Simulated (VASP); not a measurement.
Set up this calculation in VASP 6.6.1, as the native input.

| Item | Value |
| --- | --- |
| Task | relaxation of the atoms |
| Functional | PBEsol |
| Potentials or basis | VASP PAW PBE potentials, release 64 (Ru_pv, Rh_pv) |
| Cutoff | 520 eV |
| k mesh | 14 × 14 × 1 |
| Occupations | methfessel-paxton, width 0.1 eV |
| Spin | no spin polarisation |
| Dipole correction | yes |
| Atoms held fixed (from 0) | [0] |
| Further INCAR settings | ALGO = Normal; EDIFF = 1e-06; IBRION = 2; EDIFFG = -0.02; NSW = 90 |

The structure of RuRh (an interface model) lies in POSCAR:

```
RuRh
1.0
    2.6898417900      0.0000000000      0.0000000000
   -1.3449209000      2.3294712900      0.0000000000
    0.0000000000      0.0000000000     27.6699343500
Ru Rh
4 4
Selective dynamics
Direct
    0.3333330000      0.6666670000      0.2168418600  F F F
    0.6666670000      0.3333330000      0.2936355000  T T T
    0.3333330000      0.6666670000      0.3704291400  T T T
    0.6666670000      0.3333330000      0.4472227800  T T T
    0.6666670000      0.3333330000      0.5484156500  T T T
    0.3333340000      0.6666660000      0.6266619400  T T T
    0.0000000000      1.0000000000      0.7049118500  T T T
    0.6666670000      0.3333330000      0.7831581400  T T T
```

The cell was built by a generator and needn't be a form met in nature.

These files were run (other wordings do the same):

INCAR

```
SYSTEM = RuRh
  PREC = Accurate
  ENCUT = 520
  EDIFF = 1E-6
  ISMEAR = 1
  SIGMA = 0.1
  LREAL = .FALSE.
  LASPH = .TRUE.
  NELM = 120
  ALGO = Normal
  ISIF = 2
  LWAVE = .FALSE.
  LCHARG = .FALSE.
  LDIPOL = .TRUE.
  IDIPOL = 3
  DIPOL = 0.5 0.5 0.499
  GGA = PS
  IBRION = 2
  NSW = 90
  EDIFFG = -0.02
  KPAR = 2
```

KPOINTS

```
regular mesh
0
G
  14 14 1
  0 0 0
```

Potentials or basis: VASP PAW PBE potentials, release 64 (Ru_pv, Rh_pv).

Command:

```bash
$ cat potpaw_PBE.64/Ru_pv/POTCAR potpaw_PBE.64/Rh_pv/POTCAR > POTCAR
$ mpirun -np 2 vasp_std > vasp.out
```

Results of the run:

```
Energy gained by relaxing : 42.3 meV/atom
Ionic steps               : 33
Band gap on the k mesh    : none (metal or under the smearing width)
```

It took 110 min on 2 MPI ranks on Intel(R) Xeon(R) Platinum 8488C (Sapphire Rapids), on a shared host, peak memory 0.42 GiB a rank.
